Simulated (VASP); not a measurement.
OSZICAR of a VASP run on NbC (space group Fm-3m):

OSZICAR:
```
       N       E                     dE             d eps       ncg     rms          rms(c)
DAV:   1     0.122918734250E+03    0.12292E+03   -0.79481E+03  2024   0.117E+03
DAV:   2    -0.188121075789E+02   -0.14173E+03   -0.13553E+03  2452   0.447E+02
DAV:   3    -0.259654639843E+02   -0.71534E+01   -0.69542E+01  2988   0.825E+01
DAV:   4    -0.263895568716E+02   -0.42409E+00   -0.42018E+00  3008   0.192E+01
DAV:   5    -0.264065663147E+02   -0.17009E-01   -0.16908E-01  3232   0.328E+00    0.132E+01
DAV:   6    -0.228259772810E+02    0.35806E+01   -0.19349E+01  3192   0.382E+01    0.404E+00
DAV:   7    -0.226636168812E+02    0.16236E+00   -0.82650E-01  3020   0.931E+00    0.247E+00
DAV:   8    -0.226481414677E+02    0.15475E-01   -0.11970E-01  2604   0.338E+00    0.703E-01
DAV:   9    -0.226456523535E+02    0.24891E-02   -0.19199E-02  2852   0.119E+00    0.310E-01
DAV:  10    -0.226457353546E+02   -0.83001E-04   -0.10095E-03  3256   0.365E-01    0.123E-01
DAV:  11    -0.226456578173E+02    0.77537E-04   -0.38899E-04  2420   0.144E-01    0.275E-02
DAV:  12    -0.226456573583E+02    0.45896E-06   -0.28900E-05  3356   0.672E-02    0.579E-03
DAV:  13    -0.226456572610E+02    0.97298E-07   -0.66854E-07  1748   0.101E-02
   1 F= -.22645657E+02 E0= -.22634159E+02  d E =-.226457E+02
       N       E                     dE             d eps       ncg     rms          rms(c)
DAV:   1    -0.239241687300E+02   -0.12785E+01   -0.48484E+01  2024   0.116E+02    0.112E+01
DAV:   2    -0.227014908484E+02    0.12227E+01   -0.33953E+00  2504   0.296E+01    0.344E+00
DAV:   3    -0.224892091805E+02    0.21228E+00   -0.11744E+00  3304   0.116E+01    0.170E+00
DAV:   4    -0.225149272303E+02   -0.25718E-01   -0.51450E-02  2832   0.183E+00    0.885E-01
DAV:   5    -0.225318641633E+02   -0.16937E-01   -0.54701E-02  3552   0.225E+00    0.841E-01
DAV:   6    -0.225388245646E+02   -0.69604E-02   -0.12509E-02  3736   0.921E-01    0.238E-01
DAV:   7    -0.225381741118E+02    0.65045E-03   -0.21220E-03  3448   0.480E-01    0.552E-02
DAV:   8    -0.225381478877E+02    0.26224E-04   -0.13514E-04  3192   0.123E-01    0.144E-02
DAV:   9    -0.225381520040E+02   -0.41163E-05   -0.10171E-05  3096   0.310E-02    0.695E-03
DAV:  10    -0.225381509662E+02    0.10378E-05   -0.64238E-06  2988   0.251E-02    0.102E-03
DAV:  11    -0.225381509701E+02   -0.39670E-08   -0.14192E-07  1188   0.465E-03
   2 F= -.22538151E+02 E0= -.22527921E+02  d E =0.107506E+00
       N       E                     dE             d eps       ncg     rms          rms(c)
DAV:   1    -0.232827192395E+02   -0.74457E+00   -0.23111E+01  2044   0.805E+01    0.664E+00
DAV:   2    -0.227774024639E+02    0.50532E+00   -0.22781E+00  2676   0.228E+01    0.255E+00
DAV:   3    -0.226532199085E+02    0.12418E+00   -0.33487E-01  3320   0.633E+00    0.661E-01
DAV:   4    -0.226566744145E+02   -0.34545E-02   -0.87110E-02  3420   0.264E+00    0.698E-01
DAV:   5    -0.226615707122E+02   -0.48963E-02   -0.31736E-03  2532   0.564E-01    0.455E-01
DAV:   6    -0.226683770373E+02   -0.68063E-02   -0.19732E-02  3624   0.972E-01    0.925E-02
DAV:   7    -0.226682811577E+02    0.95880E-04   -0.46930E-04  2664   0.187E-01    0.588E-02
DAV:   8    -0.226682930754E+02   -0.11918E-04   -0.88363E-05  3480   0.106E-01    0.819E-03
DAV:   9    -0.226682936878E+02   -0.61238E-06   -0.14582E-06  1676   0.123E-02
   3 F= -.22668294E+02 E0= -.22657205E+02  d E =-.226364E-01
       N       E                     dE             d eps       ncg     rms          rms(c)
DAV:   1    -0.226683846498E+02   -0.91574E-04   -0.28591E-03  2064   0.887E-01    0.759E-02
DAV:   2    -0.226683203030E+02    0.64347E-04   -0.24542E-04  2588   0.243E-01    0.252E-02
DAV:   3    -0.226683073889E+02    0.12914E-04   -0.46457E-05  3648   0.748E-02    0.910E-03
DAV:   4    -0.226683084973E+02   -0.11084E-05   -0.50312E-06  3108   0.194E-02    0.777E-03
DAV:   5    -0.226683098637E+02   -0.13664E-05   -0.19234E-06  1964   0.115E-02    0.151E-03
DAV:   6    -0.226683099580E+02   -0.94309E-07   -0.48650E-07  1096   0.791E-03
   4 F= -.22668310E+02 E0= -.22657232E+02  d E =-.226527E-01
```

Q: Which electronic solver shows in the log?

A: It is blocked Davidson (ALGO = Normal, or the opening steps of other solvers). The INCAR had ALGO = Normal.

Q: Can the final energy be trusted as converged?

A: Self-consistency was reached. It stopped with EDIFF = 1E-6, NELM = 100, NSW = 50 and EDIFFG = -0.01 after 4 ionic steps (LDA (Ceperley-Alder, Perdew-Zunger), plane waves, VASP's LDA PAW potentials (set 64)). At this cut-off the stress carries a Pulay error, which pulls relaxed volumes low. Energy and stress use the plane-wave basis of the starting cell.

The structure is a typed NbC crystal. This run relaxes it. Symmetry was kept, so distortions that lower it aren't found. The run is one of a series of settings (EDIFFG = -0.01, IBRION = 2, ISIF = 3, NSW = 50 against the base run), some of them coarse on purpose. The electron count is odd and the run is not spin-polarised, which forces a metal. VASP warned that the highest band is occupied, so more bands are needed.
